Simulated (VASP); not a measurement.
These are PBE GGA, VASP's PBE PAW potentials (set 64) (plane waves; VASP 6.6.1) values and carry that method's errors.

The input files of a VASP run:

### INCAR
```
ALGO  =  Normal
DIPOL  =  0.5 0.5 0.5
EDIFF  =  1E-5
EDIFFG  =  -0.03
ENCUT  =  450
GGA  =  PE
IBRION  =  2
IDIPOL  =  3
ISIF  =  2
ISMEAR  =  0
LASPH  =  .TRUE.
LCHARG  =  .FALSE.
LDIPOL  =  .TRUE.
LMAXMIX  =  4
LREAL  =  .FALSE.
LWAVE  =  .TRUE.
NELM  =  100
NELMIN  =  4
NSW  =  50
PREC  =  Normal
SIGMA  =  0.05
SYSTEM  =  ZnO(100) slab
```

POSCAR:
```
ZnO(100) slab
1.0
  5.3007135557   0.0000000000   0.0000000000
  0.0000000000   3.2876390021   0.0000000000
  0.0000000000   0.0000000000  26.5624348076
Zn O
8 8
Cart
  0.0000000000   0.0000000000  18.0265166949
  2.6503567778   1.6438195011  17.0774674616
  0.0000000000   1.6438195011  15.1793424327
  2.6503567778   0.0000000000  14.2302666370
  0.0000000000   0.0000000000  12.3321681706
  2.6503567778   1.6438195011  11.3830923749
  0.0000000000   1.6438195011   9.4849673460
  2.6503567778   0.0000000000   8.5359181127
  2.0248725783   0.0000000000  18.0265166949
  4.6752293561   1.6438195011  17.0774674616
  2.0248725783   1.6438195011  15.1793424327
  4.6752293561   0.0000000000  14.2302666370
  2.0248725783   0.0000000000  12.3321681706
  4.6752293561   1.6438195011  11.3830923749
  2.0248725783   1.6438195011   9.4849673460
  4.6752293561   0.0000000000   8.5359181127
```

KPOINTS:
```
Automatic mesh
0
Gamma
4 6 1
0 0 0
```

POTCAR, in this order: Zn O (PBE.64 set). Program: vasp_std.

Output of the run:

OSZICAR:
```
...
DAV:   5    -0.695966272971E+02   -0.14138E-05   -0.10283E-04  2206   0.734E-02    0.134E-02
DAV:   6    -0.695966398161E+02   -0.12519E-04   -0.59383E-05  2266   0.866E-02    0.789E-03
DAV:   7    -0.695966476252E+02   -0.78092E-05   -0.46585E-06  1370   0.173E-02
   9 F= -.69596648E+02 E0= -.69596648E+02  d E =-.145458E-01
       N       E                     dE             d eps       ncg     rms          rms(c)
DAV:   1    -0.695818998467E+02    0.14740E-01   -0.14049E+01  2064   0.149E+01    0.553E-01
DAV:   2    -0.696105852942E+02   -0.28685E-01   -0.30311E-01  2236   0.226E+00    0.299E-01
DAV:   3    -0.696100759962E+02    0.50930E-03   -0.47620E-03  2510   0.666E-01    0.213E-01
DAV:   4    -0.696096384100E+02    0.43759E-03   -0.10064E-03  2646   0.550E-01    0.114E-01
DAV:   5    -0.696095955353E+02    0.42875E-04   -0.12101E-03  2380   0.198E-01    0.376E-02
DAV:   6    -0.696096166057E+02   -0.21070E-04   -0.50056E-04  2414   0.239E-01    0.288E-02
DAV:   7    -0.696096207219E+02   -0.41162E-05   -0.32162E-05  1886   0.674E-02
  10 F= -.69609621E+02 E0= -.69609621E+02  d E =-.129731E-01
       N       E                     dE             d eps       ncg     rms          rms(c)
DAV:   1    -0.695882963210E+02    0.21320E-01   -0.13577E+01  2064   0.147E+01    0.550E-01
DAV:   2    -0.696160402574E+02   -0.27744E-01   -0.29346E-01  2244   0.224E+00    0.292E-01
DAV:   3    -0.696155718880E+02    0.46837E-03   -0.47163E-03  2510   0.669E-01    0.209E-01
DAV:   4    -0.696151626303E+02    0.40926E-03   -0.96681E-04  2626   0.540E-01    0.112E-01
DAV:   5    -0.696151194034E+02    0.43227E-04   -0.11636E-03  2396   0.199E-01    0.369E-02
DAV:   6    -0.696151412311E+02   -0.21828E-04   -0.50019E-04  2392   0.240E-01    0.289E-02
DAV:   7    -0.696151448674E+02   -0.36363E-05   -0.31331E-05  1860   0.672E-02
  11 F= -.69615145E+02 E0= -.69615145E+02  d E =-.184972E-01
       N       E                     dE             d eps       ncg     rms          rms(c)
DAV:   1    -0.696043891659E+02    0.10752E-01   -0.16822E+01  2112   0.165E+01    0.540E-01
DAV:   2    -0.696272668391E+02   -0.22878E-01   -0.24388E-01  2316   0.233E+00    0.342E-01
DAV:   3    -0.696268093535E+02    0.45749E-03   -0.53734E-03  2478   0.686E-01    0.258E-01
DAV:   4    -0.696263380538E+02    0.47130E-03   -0.12281E-03  2966   0.708E-01    0.118E-01
DAV:   5    -0.696263198317E+02    0.18222E-04   -0.11404E-03  2394   0.213E-01    0.519E-02
DAV:   6    -0.696263244165E+02   -0.45848E-05   -0.48807E-04  2606   0.244E-01    0.290E-02
DAV:   7    -0.696263262406E+02   -0.18241E-05   -0.64283E-05  2264   0.802E-02
  12 F= -.69626326E+02 E0= -.69626326E+02  d E =-.111814E-01
       N       E                     dE             d eps       ncg     rms          rms(c)
DAV:   1    -0.696233881323E+02    0.29363E-02   -0.31369E+00  2104   0.709E+00    0.232E-01
DAV:   2    -0.696276511667E+02   -0.42630E-02   -0.45321E-02  2300   0.980E-01    0.143E-01
DAV:   3    -0.696275794177E+02    0.71749E-04   -0.96421E-04  2504   0.270E-01    0.110E-01
DAV:   4    -0.696274989746E+02    0.80443E-04   -0.19623E-04  2794   0.318E-01    0.497E-02
DAV:   5    -0.696275013584E+02   -0.23838E-05   -0.21117E-04  2470   0.953E-02    0.244E-02
DAV:   6    -0.696275045536E+02   -0.31953E-05   -0.10705E-04  2590   0.135E-01    0.123E-02
DAV:   7    -0.696275076401E+02   -0.30864E-05   -0.17440E-05  1384   0.359E-02
  13 F= -.69627508E+02 E0= -.69627508E+02  d E =-.123628E-01
       N       E                     dE             d eps       ncg     rms          rms(c)
DAV:   1    -0.696173450977E+02    0.10159E-01   -0.91984E+00  2104   0.122E+01    0.411E-01
DAV:   2    -0.696311172292E+02   -0.13772E-01   -0.14503E-01  2294   0.169E+00    0.266E-01
DAV:   3    -0.696308004153E+02    0.31681E-03   -0.19359E-03  2508   0.439E-01    0.188E-01
DAV:   4    -0.696305377789E+02    0.26264E-03   -0.79163E-04  2846   0.531E-01    0.691E-02
DAV:   5    -0.696306028852E+02   -0.65106E-04   -0.84277E-04  2294   0.189E-01    0.340E-02
DAV:   6    -0.696305922442E+02    0.10641E-04   -0.94040E-05  2458   0.775E-02    0.215E-02
DAV:   7    -0.696305942247E+02   -0.19806E-05   -0.34731E-05  1924   0.448E-02
  14 F= -.69630594E+02 E0= -.69630594E+02  d E =-.308658E-02
       N       E                     dE             d eps       ncg     rms          rms(c)
DAV:   1    -0.696304985717E+02    0.93672E-04   -0.10973E-01  2142   0.133E+00    0.425E-02
DAV:   2    -0.696306487506E+02   -0.15018E-03   -0.15937E-03  2288   0.171E-01    0.298E-02
DAV:   3    -0.696306445022E+02    0.42485E-05   -0.13899E-05  1520   0.358E-02    0.196E-02
DAV:   4    -0.696306416493E+02    0.28529E-05   -0.11940E-05  1428   0.376E-02
  15 F= -.69630642E+02 E0= -.69630642E+02  d E =-.313401E-02
       N       E                     dE             d eps       ncg     rms          rms(c)
DAV:   1    -0.696289133822E+02    0.17311E-02   -0.21042E+00  2080   0.593E+00    0.201E-01
DAV:   2    -0.696323422103E+02   -0.34288E-02   -0.37143E-02  2336   0.848E-01    0.121E-01
DAV:   3    -0.696322657429E+02    0.76467E-04   -0.60426E-04  2488   0.218E-01    0.803E-02
DAV:   4    -0.696321983179E+02    0.67425E-04   -0.18157E-04  2732   0.255E-01    0.414E-02
DAV:   5    -0.696321971937E+02    0.11243E-05   -0.18499E-04  2342   0.725E-02    0.163E-02
DAV:   6    -0.696321983983E+02   -0.12047E-05   -0.54097E-05  2190   0.752E-02
  16 F= -.69632198E+02 E0= -.69632198E+02  d E =-.155675E-02
       N       E                     dE             d eps       ncg     rms          rms(c)
DAV:   1    -0.696319332018E+02    0.26399E-03   -0.25845E-01  2080   0.208E+00    0.741E-02
DAV:   2    -0.696323585188E+02   -0.42532E-03   -0.45974E-03  2328   0.296E-01    0.415E-02
DAV:   3    -0.696323512271E+02    0.72917E-05   -0.69589E-05  2386   0.762E-02    0.265E-02
DAV:   4    -0.696323441470E+02    0.70801E-05   -0.13346E-05  1452   0.852E-02
  17 F= -.69632344E+02 E0= -.69632344E+02  d E =-.170250E-02
       N       E                     dE             d eps       ncg     rms          rms(c)
DAV:   1    -0.696304223196E+02    0.19289E-02   -0.10298E+00  2080   0.415E+00    0.144E-01
DAV:   2    -0.696320755412E+02   -0.16532E-02   -0.17924E-02  2336   0.586E-01    0.834E-02
DAV:   3    -0.696320420245E+02    0.33517E-04   -0.28105E-04  2482   0.147E-01    0.550E-02
DAV:   4    -0.696320128519E+02    0.29173E-04   -0.90676E-05  2516   0.171E-01    0.276E-02
DAV:   5    -0.696320134964E+02   -0.64446E-06   -0.84101E-05  2326   0.536E-02
  18 F= -.69632013E+02 E0= -.69632013E+02  d E =-.137185E-02
       N       E                     dE             d eps       ncg     rms          rms(c)
DAV:   1    -0.696314448126E+02    0.56804E-03   -0.58714E-01  2072   0.313E+00    0.102E-01
DAV:   2    -0.696323869454E+02   -0.94213E-03   -0.10243E-02  2316   0.449E-01    0.654E-02
DAV:   3    -0.696323646383E+02    0.22307E-04   -0.17364E-04  2492   0.112E-01    0.434E-02
DAV:   4    -0.696323436551E+02    0.20983E-04   -0.44594E-05  1992   0.125E-01    0.235E-02
DAV:   5    -0.696323426361E+02    0.10190E-05   -0.65160E-05  2230   0.411E-02
  19 F= -.69632343E+02 E0= -.69632343E+02  d E =-.170099E-02
       N       E                     dE             d eps       ncg     rms          rms(c)
DAV:   1    -0.696312722981E+02    0.10714E-02   -0.96558E-01  2096   0.395E+00    0.148E-01
DAV:   2    -0.696328278632E+02   -0.15556E-02   -0.16945E-02  2316   0.673E-01    0.911E-02
DAV:   3    -0.696328157233E+02    0.12140E-04   -0.51355E-04  2442   0.212E-01    0.714E-02
DAV:   4    -0.696327905666E+02    0.25157E-04   -0.70343E-05  2456   0.152E-01    0.390E-02
DAV:   5    -0.696327844207E+02    0.61458E-05   -0.72359E-05  2390   0.983E-02
  20 F= -.69632784E+02 E0= -.69632784E+02  d E =-.441785E-03
```

### OUTCAR
```
------------------------ aborting loop because EDIFF is reached ----------------------------------------
  FORCE on cell =-STRESS in cart. coord.  units (eV):
  Direction    XX          YY          ZZ          XY          YZ          ZX
  --------------------------------------------------------------------------------------
  Total        1.3735382      1.5872047     -1.3961872      0.0000000      0.0000000      0.0000000
  in kB        4.7540635      5.4936018     -4.8324558      0.0000000      0.0000000      0.0000000
  external PRESSURE =       1.8050698 kB  Pullay stress =       0.0000000 kB
  volume of cell :      462.90
      direct lattice vectors                 reciprocal lattice vectors
     5.300713556  0.000000000  0.000000000     0.188653846  0.000000000  0.000000000
     0.000000000  3.287639002  0.000000000     0.000000000  0.304169649  0.000000000
     0.000000000  0.000000000 26.562434808     0.000000000  0.000000000  0.037647151
 POSITION                                       TOTAL-FORCE (eV/Angst)
 -----------------------------------------------------------------------------------
      0.17395      0.00000     17.67193         0.005836      0.000000     -0.013730
      2.63355      1.64382     17.20724        -0.002485      0.000000     -0.008634
      5.29926      1.64382     15.09706         0.002940      0.000000      0.013688
      2.62294      0.00000     14.28415        -0.016758      0.000000     -0.005144
      5.27330      0.00000     12.27829        -0.016758      0.000000      0.005144
      2.64890      1.64382     11.46538         0.002940      0.000000     -0.013688
      5.28390      1.64382      9.35519        -0.002485      0.000000      0.008634
      2.82431      0.00000      8.89051         0.005836      0.000000      0.013730
      2.01014      0.00000     18.02241         0.019361      0.000000      0.008386
      4.63504      1.64382     17.05670        -0.010486      0.000000      0.002367
      1.99110      1.64382     15.20846         0.008107      0.000000     -0.008255
      4.63565      0.00000     14.20352        -0.006514      0.000000     -0.007354
      1.98529      0.00000     12.35891        -0.006514      0.000000      0.007354
      4.64146      1.64382     11.35397         0.008107      0.000000      0.008255
      1.98469      1.64382      9.50573        -0.010486      0.000000     -0.002367
      4.66049      0.00000      8.54002         0.019361      0.000000     -0.008386
 -----------------------------------------------------------------------------------
    total drift:                               -0.004458     -0.000000     -0.000398
  FREE ENERGIE OF THE ION-ELECTRON SYSTEM (eV)
  ---------------------------------------------------
  free  energy   TOTEN  =       -69.6327844207 eV

  energy  without entropy=      -69.6327844207  energy(sigma->0) =      -69.63278442

 reached required accuracy - stopping structural energy minimisation
```
(Selected blocks of OUTCAR.)

File CONTCAR:
```
ZnO(100) slab
   1.00000000000000
     5.3007135556999998    0.0000000000000000    0.0000000000000000
     0.0000000000000000    3.2876390021000002    0.0000000000000000
     0.0000000000000000    0.0000000000000000   26.5624348075999990
  Zn              O
     8     8
Direct
     0.0328167067203989    0.0000000000000000    0.6652976689672850
     0.4968287647466892    0.5000000000000000    0.6478036140099123
     0.9997248557378169    0.5000000000000000    0.5683611650002353
     0.4948286183465492    0.0000000000000000    0.5377573908201289
     0.9948286183465492    0.0000000000000000    0.4622426091798713
     0.4997248557378167    0.5000000000000000    0.4316388349997649
     0.9968287647466895    0.5000000000000000    0.3521963859900877
     0.5328167067203992    0.0000000000000000    0.3347023310327152
     0.3792197209846231    0.0000000000000000    0.6784923998527072
     0.8744189222947388    0.5000000000000000    0.6421363312733364
     0.3756295089181012    0.5000000000000000    0.5725552111901395
     0.8745329022510743    0.0000000000000000    0.5347221410873769
     0.3745329022510742    0.0000000000000000    0.4652778589126231
     0.8756295089181010    0.5000000000000000    0.4274447888098606
     0.3744189222947391    0.5000000000000000    0.3578636687266635
     0.8792197209846230    0.0000000000000000    0.3215076001472925
```

At this cut-off the stress carries a Pulay error, which pulls relaxed volumes low.

The cell is a thin slab with vacuum, built from ZnO (wurtzite): (100) face.
